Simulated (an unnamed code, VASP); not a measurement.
**SnTeSe in two plane-wave programs**

One calculation is typed for both programs; each brings its own data sets. How far apart do they land? The cell is taken from a series of runs on this material, whose earlier steps may have relaxed, scaled, displaced or heated it; both programs get it as it stands.

Main program and level: unnamed code; plane waves, with VASP 6.6.1 beside it; PBEsol.

## (1) The starting structure

The cell holds 3 atoms: 1 Sn, 1 Se and 1 Te. Its edges and angles: a = 3.800 Å, b = 3.800 Å, c = 20.000 Å, α = 90.0°, β = 90.0°, γ = 120.0°. Vacuum lies along c.

Coordinates:

```xyz
3
Lattice="3.8000 0.0000 0.0000 -1.9000 3.2909 0.0000 0.0000 0.0000 20.0000" Properties=species:S:1:pos:R:3
Sn    0.0000    0.0000   10.0000
Se    0.0000    2.1939   11.5000
Te    1.9000    1.0970    8.4000
```

## (2) VASP: single point, PBEsol

A single point takes one fixed geometry, so differences don't come from the geometry; what else differs is listed under the comparison.

Lines of VASP's logs that name or quote its potential files are left out.

File INCAR:

```
SYSTEM = SnTeSe
PREC = Accurate
ENCUT = 400
EDIFF = 1E-06
NELM = 120
ISMEAR = 0
SIGMA = 0.1
LREAL = .FALSE.
ALGO = Normal
GGA = PS
NBANDS = 19
LORBIT = 11
LWAVE = .FALSE.
LCHARG = .FALSE.
ISIF = 2
LDIPOL = .TRUE.
IDIPOL = 3
DIPOL = 0.5 0.5 0.498
LVHAR = .TRUE.
LASPH = .TRUE.
GGA_COMPAT = .FALSE.
EFERMI = MIDGAP
NELMDL = -8
```

File POSCAR:

```
SnTeSe
1.0
    3.8000000000      0.0000000000      0.0000000000
   -1.9000000000      3.2909000000      0.0000000000
    0.0000000000      0.0000000000     20.0000000000
Sn Se Te
1 1 1
Direct
    0.0000000000      0.0000000000      0.5000000000
    0.3333333333      0.6666666667      0.5750000000
    0.6666666667      0.3333333333      0.4200000000
```

File KPOINTS:

```
Automatic mesh
0
Gamma
6 6 1
0 0 0
```

Potentials, in the order of the species: Sn_d, Se and Te (PBE family, release 64).

Run with:

```console
$ mpirun -np 1 vasp_std
```

Numbers of over 12 decimals in the logs are rounded to 6 here.

Log:

```text
[banner, memory and clock lines left out]
running    1 mpi-ranks, on    1 nodes
 distrk:  each k-point on    1 cores,    1 groups
 distr:  one band on    1 cores,    1 groups

 POSCAR found type information on POSCAR SnSeTe
 POSCAR found :  3 types and       3 ions
|                                                                             |
|               ----> ADVICE to this user running VASP <----                  |
|                                                                             |
|     You enforced a specific xc type in the INCAR file but a different       |
|     [... a line on the potential file left out ...]
|     I HOPE YOU KNOW WHAT YOU ARE DOING!                                     |
|                                                                             |

 LDA part: xc-table for (Slater+PW92), standard interpolation
 POSCAR, INCAR and KPOINTS ok, starting setup
 FFT: planning ... GRIDC
 FFT: planning ... GRID_SOFT
 FFT: planning ... GRID
 WAVECAR not read
 entering main loop
       N       E                     dE             d eps       ncg     rms          rms(c)
DAV:   1     0.162484895023E+03    0.16248E+03   -0.10216E+04   306   0.927E+02
DAV:   2     0.345714494777E+01   -0.15903E+03   -0.15654E+03   342   0.224E+02
DAV:   3    -0.114246100563E+02   -0.14882E+02   -0.14836E+02   347   0.865E+01
DAV:   4    -0.118440063462E+02   -0.41940E+00   -0.41904E+00   355   0.157E+01
DAV:   5    -0.118563812110E+02   -0.12375E-01   -0.12375E-01   395   0.238E+00
DAV:   6    -0.118565111028E+02   -0.12989E-03   -0.12989E-03   371   0.222E-01
DAV:   7    -0.118565175889E+02   -0.64861E-05   -0.64859E-05   403   0.447E-02
DAV:   8    -0.118565176858E+02   -0.96950E-07   -0.96884E-07   371   0.573E-03    0.823E+00
DAV:   9    -0.116256652971E+02    0.23085E+00   -0.57878E-01   409   0.710E+00    0.484E+00
DAV:  10    -0.115911165479E+02    0.34549E-01   -0.33150E-01   298   0.413E+00    0.107E+00
DAV:  11    -0.115864371047E+02    0.46794E-02   -0.40480E-02   353   0.152E+00    0.383E-01
DAV:  12    -0.115848156938E+02    0.16214E-02   -0.55612E-03   353   0.720E-01    0.215E-01
DAV:  13    -0.115847199188E+02    0.95775E-04   -0.16827E-03   353   0.200E-01    0.817E-02
DAV:  14    -0.115847044146E+02    0.15504E-04   -0.24297E-04   353   0.982E-02    0.438E-02
[...]
DAV:  19    -0.115848617969E+02   -0.54729E-04   -0.39343E-06   235   0.610E-03    0.167E-03
DAV:  20    -0.115848711323E+02   -0.93355E-05   -0.54484E-07   285   0.313E-03    0.112E-03
DAV:  21    -0.115848806458E+02   -0.95134E-05   -0.37667E-07   265   0.184E-03    0.799E-04
DAV:  22    -0.115848843023E+02   -0.36565E-05   -0.55634E-07   288   0.196E-03    0.568E-04
DAV:  23    -0.115848877246E+02   -0.34223E-05   -0.53958E-08   289   0.120E-03    0.194E-04
DAV:  24    -0.115848904140E+02   -0.26894E-05   -0.52704E-08   261   0.720E-04    0.373E-04
DAV:  25    -0.115848915538E+02   -0.11399E-05   -0.23718E-08   268   0.485E-04    0.193E-04
DAV:  26    -0.115848923139E+02   -0.76003E-06   -0.20453E-08   239   0.380E-04
   1 F= -.11584892E+02 E0= -.11582573E+02  d E =-.463841E-02
```

From OUTCAR (step 2):

```text
ion  position               nearest neighbor table
   1  0.000  0.000  0.500-   2 2.66   2 2.66   2 2.66   3 2.72   3 2.72   3 2.72
   2  0.333  0.667  0.575-   1 2.66   1 2.66   1 2.66
   3  0.667  0.333  0.420-   1 2.72   1 2.72   1 2.72

  LATTYP: Found a hexagonal cell.
 ALAT       =     3.8000000000
 C/A-ratio  =     5.2631578947

 Subroutine GETGRP returns: Found  6 space group operations
 (whereof  6 operations were pure point group operations)

The static configuration has the point symmetry C_3v.

 Found      7 irreducible k-points:

   k-points           NKPTS =      7   k-points in BZ     NKDIM =      7   number of bands    NBANDS=     19

   dimension x,y,z NGX =    28 NGY =   28 NGZ =  140
   dimension x,y,z NGXF=    56 NGYF=   56 NGZF=  280

   ENCUT  =  400.0 eV  29.40 Ry    5.42 a.u.   6.20  6.20 32.61*2*pi/ulx,y,z

   NELECT =      26.0000    total number of electrons

 k-points in reciprocal lattice and weights: Automatic mesh
   0.00000000  0.00000000  0.00000000       0.028
   0.16666667 -0.00000000  0.00000000       0.167
   0.33333333  0.00000000  0.00000000       0.167
   0.50000000  0.00000000  0.00000000       0.083
   0.16666667  0.16666667  0.00000000       0.167
   0.33333333  0.16666667  0.00000000       0.333
   0.33333333  0.33333333  0.00000000       0.056

 dipolmoment           0.000000      0.000000      0.036986 electrons x Angstroem

 average (electrostatic) potential at core
       1-108.6588       2 -59.3972       3 -95.4012

 E-fermi :  -1.6493

 k-point     1 :       0.0000    0.0000    0.0000
  band No.  band energies     occupation
    ...
      9      -3.3057      2.00000
     10      -2.7788      2.00000
     11      -2.7788      2.00000
     12      -1.7514      1.85141
     13      -1.7514      1.85140
     14      -0.2476      0.00000
     15       1.2200      0.00000
     16       2.1796      0.00000
     17       2.1796      0.00000
     18       2.9535      0.00000
    ...

 k-point     2 :       0.1667   -0.0000    0.0000
  band No.  band energies     occupation
    ...
      9      -4.6931      2.00000
     10      -3.5088      2.00000
     11      -3.3701      2.00000
     12      -3.0931      2.00000
     13      -1.7864      1.94749
     14       0.3380      0.00000
     15       1.7104      0.00000
     16       2.9262      0.00000
     17       3.0080      0.00000
     18       3.4777      0.00000
    ...

 k-point     3 :       0.3333    0.0000    0.0000
  band No.  band energies     occupation
    ...
      9      -6.4045      2.00000
     10      -4.6396      2.00000
     11      -4.4223      2.00000
     12      -2.8100      2.00000
     13      -2.1073      2.00000
     14      -0.9514      0.00000
     15       2.0430      0.00000
     16       2.7155      0.00000
     17       3.7041      0.00000
     18       4.0445      0.00000
    ...

  Total        5.5373258      5.5373374      6.1270836      0.0000000     -0.0000000      0.0000000
  in kB       35.4717307     35.4718055     39.2496789      0.0000000     -0.0000000      0.0000000
  external PRESSURE =      36.7310717 kB  Pullay stress =       0.0000000 kB

  energy-cutoff  :      400.00
  volume of cell :      250.11
      direct lattice vectors                 reciprocal lattice vectors
     3.800000000  0.000000000  0.000000000     0.263157895  0.151934121  0.000000000
    -1.900000000  3.290900000  0.000000000     0.000000000  0.303868243  0.000000000
     0.000000000  0.000000000 20.000000000     0.000000000  0.000000000  0.050000000

 POSITION                                       TOTAL-FORCE (eV/Angst)
 -----------------------------------------------------------------------------------
      0.00000      0.00000     10.00000        -0.000000      0.000000      1.457264
     -0.00000      2.19393     11.50000         0.000000      0.000000      1.232696
      1.90000      1.09697      8.40000        -0.000000      0.000000     -2.689961
 -----------------------------------------------------------------------------------
    total drift:                                0.000000     -0.000017      0.000252

  FREE ENERGIE OF THE ION-ELECTRON SYSTEM (eV)
  ---------------------------------------------------
  free  energy   TOTEN  =       -11.5848923139 eV

  energy  without entropy=      -11.5802539069  energy(sigma->0) =      -11.58257311

 vacuum level on the upper side and lower side of the slab         3.905         3.369

 total charge
# of ion       s       p       d       tot
------------------------------------------
    1        1.064   1.197  10.148  12.408
    2        1.482   2.341   0.031   3.854
    3        1.393   2.080   0.043   3.516
--------------------------------------------------
tot          3.938   5.618  10.222  19.778

[... 3 further parts left out ...]
```

The run ends at a pressure of 3.67 GPa, with forces up to 2.7 eV/Å.

## (3) the unnamed code: single point, PBEsol

The unnamed code runs on its default PAW (the set named soft_2) files.

The same cell, functional, mesh and smearing now go to the unnamed code, which takes its cutoff from its data sets.

File input.yaml:

```yaml
crystal:
  lattice:
    - [3.8, 0.0, 0.0]
    - [-1.9, 3.2909, 0.0]
    - [0.0, 0.0, 20.0]
  atoms:
    - { symbol: Sn, position: [0.0, 0.0, 0.5] }
    - { symbol: Se, position: [0.333333, 0.666667, 0.575] }
    - { symbol: Te, position: [0.666667, 0.333333, 0.42] }
  periodic: [true, true, false]
kpoints:
  mp_grid: { grid: [6, 6, 1] }
hamiltonian:
  xc: pbesol
scf:
  occupations: { method: gaussian, width: 0.1 }
output:
  forces: true
  stress: true
  eigenvalues: true
```

Run with:

```console
$ dft run input.yaml --threads 8 --pin off --max-ram 14336MiB --backend cpu --events-out ev --progress --plain --runs-dir out
```

Log:

```text
Warning: crystal.periodic: the lattice vector that does not repeat stood 0.000° off the slab's normal, 20.000 Å along it as the deck builds it. The run solves the slab on a vector along the normal, 30.000 Å long, with every atom where it was (on the deck's vector they left 16.90 Å outside them, and the widest stretch free of ions among them is 1.60 Å). A fractional position that the run reports is one of the run's ce [...]
Warning: the atoms were moved onto the symmetric positions of the space group found under crystal.symmetry.tolerance 1.0e-5 (fractional; no operation is sought that the atoms, as they stand in a round, miss by more than twice it, and no atom is moved by as much as it), and the run uses the moved positions. Before a round's move an operation carried an atom to 3.80e-6 Å from where it should land, the largest such dist [...]
crystal.periodic: the lattice vector that does not repeat stood 0.000° off the slab's normal, 20.000 Å along it as the deck builds it. The run solves the slab on a vector along the normal, 30.000 Å long, with every atom where it was (on the deck's vector they left 16.90 Å outside them, and the widest stretch free of ions among them is 1.60 Å). A fractional position that the run reports is one of the run's cell, which [...]
Engine: dft, aarch64-unknown-linux-gnu
Pseudopotentials: kind: paw
Pseudopotential: Sn, paw, valence charge 14, recommended cutoff 420 eV (normal), Sn.paw
Pseudopotential: Se, paw, valence charge 16, recommended cutoff 420 eV (normal), Se.paw
Pseudopotential: Te, paw, valence charge 16, recommended cutoff 420 eV (normal), Te.paw
Functional definition: PBEsol
  exchange = pbesol_x
  correlation = pbesol_c
Crystal: 3 atoms, lattice volume = 375.163 Å³
Basis set: ecut = 420 eV, 7313 PW (Γ), exchange–correlation on 54×54×432 points (8 copies of the dense FFT grid, shifted against one another)
Bands: 28, of which v1, the nominal top of the filled ones, is band 23 counted from 1 (22 counted from 0)
Symmetry: 6 space group operations
Space group: P3m1 (ITA 156), of the structure as read, at distance tolerance 7.2e-5 Å
k-points: 7 of 36 (time reversal used)
Non-local potential: Sn, projectors of the file, l = 0: 2, l = 1: 2, l = 2: 2, l = 3: 2
Non-local potential: Se, projectors of the file, l = 0: 2, l = 1: 2, l = 2: 3, l = 3: 1
Non-local potential: Te, projectors of the file, l = 0: 2, l = 1: 2, l = 2: 2, l = 3: 2
PAW form: soft (Blöchl's): semilocal exchange-correlation on the pseudo side does not see the compensation charge
PAW frozen core: Sn, regenerated for the run's functional, and the local potential with it (the file was generated under x = pbe(κ = 0.804, μ = 0.219515), c = pbe(β = 0.066725))
PAW frozen core: Se, regenerated for the run's functional, and the local potential with it (the file was generated under x = pbe(κ = 0.804, μ = 0.219515), c = pbe(β = 0.066725))
PAW frozen core: Te, regenerated for the run's functional, and the local potential with it (the file was generated under x = pbe(κ = 0.804, μ = 0.219515), c = pbe(β = 0.066725))
PAW one-centre angular grid: Sn, 590 points (default); XC on 64 Gauss nodes
PAW one-centre angular grid: Se, 590 points (default); XC on 64 Gauss nodes
PAW one-centre angular grid: Te, 590 points (default); XC on 64 Gauss nodes
Initial density: superposition of atomic densities (neutral atoms: chi_scale 0, normalization atom), corrected by the library's trained network
Initial wavefunctions: pseudopotential atomic-orbital guess
Functional: x = pbesol(κ = 0.804, μ = 0.123457), c = pbesol(β = 0.046)
SCF iter   1: F=—  HF=-18275.474553 eV  |F-HF|=—  |Δ(HF+E_count)|=         —  Δρ=1.59e-3  dr2=4.42e-2  ethr=1.77e-3  ⟨swp⟩=16.3  Hψ=1489  notcnv=0
preconditioner: auto → LDOS  [insulator: Δε(μ)=0.252 eV  Ē_g=9.651 eV  σ=0.100 eV  W_gap=0.92  n_scr=36 (ndim 8)  ℏωp=7.7 eV  f_vac=0.767  D(μ)=0.61/eV (n_scr^D=4)  ε∞_Penn≈1.6  β→1.0]
SCF iter   2: F=—  HF=-18275.472431 eV  |F-HF|=—  |Δ(HF+E_count)|=   2.12e-3  Δρ=1.04e-3  dr2=1.65e-2  ethr=9.60e-5  ⟨swp⟩=3.4  Hψ=524  notcnv=0  defer=6
SCF iter   3: F=—  HF=-18275.469388 eV  |F-HF|=—  |Δ(HF+E_count)|=   3.04e-3  Δρ=3.40e-4  dr2=1.84e-3  ethr=3.59e-5  ⟨swp⟩=3.0  Hψ=361  notcnv=0  defer=6
SCF iter   4: F=—  HF=-18275.469115 eV  |F-HF|=—  |Δ(HF+E_count)|=   2.73e-4  Δρ=7.18e-5  dr2=4.58e-5  ethr=3.99e-6  ⟨swp⟩=2.9  Hψ=337  notcnv=0  defer=6
SCF iter   5: F=—  HF=-18275.469154 eV  |F-HF|=—  |Δ(HF+E_count)|=   3.84e-5  Δρ=1.58e-5  dr2=1.90e-6  ethr=9.95e-8  ⟨swp⟩=4.3  Hψ=483  notcnv=0  defer=6
SCF iter   6: F=—  HF=-18275.469155 eV  |F-HF|=—  |Δ(HF+E_count)|=   1.40e-6  Δρ=6.02e-6  dr2=3.80e-7  ethr=4.14e-9  ⟨swp⟩=3.4  Hψ=382  notcnv=0  defer=6
SCF iter   7: F=-18275.469155 eV  HF=-18275.469155 eV  |F-HF|=6.91e-8  |Δ(HF+E_count)|=   2.88e-7  Δρ=1.91e-6  dr2=1.67e-8  ethr=2.17e-10  ⟨swp⟩=17.4  Hψ=1098  notcnv=0
SCF 1 converged in 7 iterations: F = -18275.469155 eV  dr2 = 1.67e-8
  greatest PAW one-centre occupation: 1.000 electrons in one spin orbital (limit 2), on the Se atom at site 1 (counted from 0), in its partial waves of l = 2
SCF converged after 7 iterations
Free energy (F): -18275.469155 eV
Harris-Foulkes:  -18275.469155 eV  (|F-HF|=6.91e-8)
Internal energy: -18275.464877 eV  (E = F + TS)
E sigma→0 (E₀):  -18275.467016 eV
Entropy (-TS):   -0.004279 eV (-1.426 meV/atom)
Fermi energy:    -5.278881 eV
--- Per-component energies (eV) ---
  E_band       = -1383.552374
  E_kinetic    = 494.366057
  E_local      = -94793.572208  (includes V_loc(G=0)·N_el)
  E_nonlocal   = -929.046910
  E_hartree    = 47335.520817
  E_xc         = -607.556527
  E_vxc        = -301.657588  (∫ρ·V_xc dr)
  E_paw        = -10522.672119  (= ΣΔE_a)
  E_vpaw       = -524.697343  (= ΣTr[D̂ρ^β])
  E_aug_tail   = -0.000800  (compensation charges beyond the density's cutoff)
  E_ewald      = 40745.828709
  E_core_change = 1.668105  (= ΣΔE_core)
  E_smearing   = -0.004279  (= −TS)
  E_closure    = -0.000000  (closes the sum)
  Σ components = -18275.469155   (vs F -18275.469155, Δ=0.00e0)
--- Forces (eV/Å), atoms counted from 1 ---
  atom   1  Sn     0.00000000     0.00000000     1.43653119
  atom   2  Se     0.00000000     0.00000000     1.20382536
  atom   3  Te    -0.00000000     0.00000000    -2.64035352
  max |Σ_I F_I| component: 3.04e-6 eV/Å
--- 2D stress c σ (N/m, compression-positive) ---
        6.992985      -0.000000       0.000000
        0.000000       6.992985       0.000000
        0.000000       0.000000       0.000000
  P = ½ c Tr σ = 6.9930 N/m
--- Band table (eV; the first three rows and the last of 7) ---
  k-point 0: bands = [... 19 lower, -6.4084, -6.4084, -5.3829, -5.3829, -3.8741, -2.3963, -1.4407, -1.4407, ... 1 higher]
  k-point 1: bands = [... 19 lower, -7.1344, -7.0029, -6.7264, -5.4204, -3.2924, -1.9132, -0.6970 (-0.6970°), -0.6219, ... 1 higher]
  k-point 2: bands = [... 19 lower, -8.2731, -8.0448, -6.4477, -5.7419, -4.5798, -1.5757, -0.9045, 0.0778, ... 1 higher]
  k-point 6: bands = [... 19 lower, -9.7424, -9.5478, -6.7331, -6.4683, -3.8173, -0.8523, 0.0620, 0.7122, ... 1 higher]
  ° read free of the cell's end (the report's vacuum.weakly_bound_levels)
```

Run time: 1.3 s. Hardware: 8 threads of Arm Neoverse V2, shared host; peak memory 0.79 GiB.

Reading the cycles: dr2 is the Hartree energy of the density residual (eV), the measure of convergence; HF is the Harris–Foulkes estimate of the energy, which meets the free energy F at convergence.

## (4) Comparison

Known differences besides the potentials themselves: the unnamed code cuts the interaction across the vacuum, VASP repeats the sheet with a dipole correction (LDIPOL); the data sets hold 46 valence electrons in the unnamed code (on its default PAW (the set named soft_2) files) and 26 in VASP; the cutoff is 420 eV in the unnamed code and 400 eV in VASP; the unnamed code makes its cores anew for this functional, VASP keeps those of its PBE data sets. Total energies have different zeros and are not compared.

Forces (eV/Å; atoms numbered as in POSCAR):

| atom | unnamed code x, y, z | VASP x, y, z |
| --- | --- | --- |
| Sn1 | 0.000, 0.000, 1.437 | 0.000, 0.000, 1.457 |
| Se2 | 0.000, 0.000, 1.204 | 0.000, 0.000, 1.233 |
| Te3 | 0.000, 0.000, -2.640 | 0.000, 0.000, -2.690 |

The forces differ by 20 meV/Å r.m.s., which is 1.9 % of the r.m.s. force of 1.099 eV/Å (both taken over all components). Where the cell holds vacuum, a pressure given here is an average over it and none of the material.

## (5) What came out

- r.m.s. force difference (single point, PBEsol): 1.9 % of the r.m.s. force

The r.m.s. force difference is 1.9 % of the r.m.s. force (single point, PBEsol), within the 3 % picked in this series as the mark of a large difference. The data sets hold unlike numbers of valence electrons (46 in the unnamed code and 26 in VASP), so part of the differences may come from the potentials. Such differences can come from data sets, numerical settings and the points named under the comparisons, not from the functional's error against experiment.

[Lines on the potential files, build, host, timing and source positions are cut from VASP's logs without a mark.]

[Logs are printed without paths, hosts, clocks, repeated set-up lines and the standing remarks that a program may print on its own settings, such as how far it seeks lower states.]

[Hosts, paths, dates, database ids (printed as entryN), source tags and the programs' standing remarks are cut or masked in the printed files.]

[VASP runs that did not converge can be left out without a line of their own.]
